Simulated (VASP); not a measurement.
# C₂H₄O₂: harmonic vibrations of a molecule

C₂H₄O₂, molecule in box, 8 atoms in the cell. RevPBE with D3(BJ), harmonic vibrations; PAW potentials C, O, H (PBE set).

## Input

INCAR.step1:
```
SYSTEM = H2CO
PREC = Accurate
ENCUT = 400
EDIFF = 1E-8
ISMEAR = 0
SIGMA = 0.01
ISYM = 0
LREAL = .False.
LASPH = .True.
NELM = 100
ALGO = Normal
LWAVE = .False.
LCHARG = .False.
GGA = RE
IVDW = 12
IBRION = 2
NSW = 60
ISIF = 2
EDIFFG = -0.002
POTIM = 0.5
```

INCAR.step2, as INCAR.step1 but for:
```
- IBRION = 2
- NSW = 60
- ISIF = 2
- EDIFFG = -0.002
- POTIM = 0.5
+ IBRION = 5
+ NFREE = 2
+ POTIM = 0.015
+ NSW = 1
```

KPOINTS:
```
k-points
0
Gamma
  1 1 1
```

POSCAR.step1:
```
H2CO
1.0
   12.0000000000      0.0000000000      0.0000000000
    0.0000000000     13.0000000000      0.0000000000
    0.0000000000      0.0000000000     11.0000000000
C O H
2 2 4
Direct
    0.4765041700      0.5964884600      0.5161954500
    0.5020875000      0.4884500000      0.5535772700
    0.5921541700      0.4556423100      0.5808500000
    0.4100125000      0.4292576900      0.5535227300
    0.4399291700      0.5968269200      0.4253318200
    0.4150625000      0.6296346200      0.5780045500
    0.5524625000      0.6419730800      0.5172681800
    0.4334875000      0.3612576900      0.5784681800
```

Commands (each step's output is kept before the next begins):
```
cat potpaw_PBE.64/C/POTCAR potpaw_PBE.64/O/POTCAR potpaw_PBE.64/H/POTCAR > POTCAR
cp INCAR.step1 INCAR
cp POSCAR.step1 POSCAR
mpirun -np 4 vasp_gam > vasp.out
cp CONTCAR POSCAR
cp INCAR.step2 INCAR
mpirun -np 4 vasp_gam > vasp.out
```

## Result

- Vibrations (cm⁻¹; a negative value is imaginary): 3635, 3107, 3055, 2994, 1750, 1433, 1428, 1356, 1290, 1150, 1024, 957, 834, 646, 558, 528, 410, 61
- Zero-point energy (eV): 1.625
- Translations and rotations, which should read zero (cm⁻¹): -23, -8, -1, 1, 12, 15
- Vibrational entropy at 298 K (meV/K): 0.320
- Displaced cells: 48
- Ionic steps, all stages: 77
- Electronic steps, all stages: 1372

VASP 6.6.1 took 2255 s on 4 cores (AMD EPYC 7R13 (Zen 3)), a shared host.
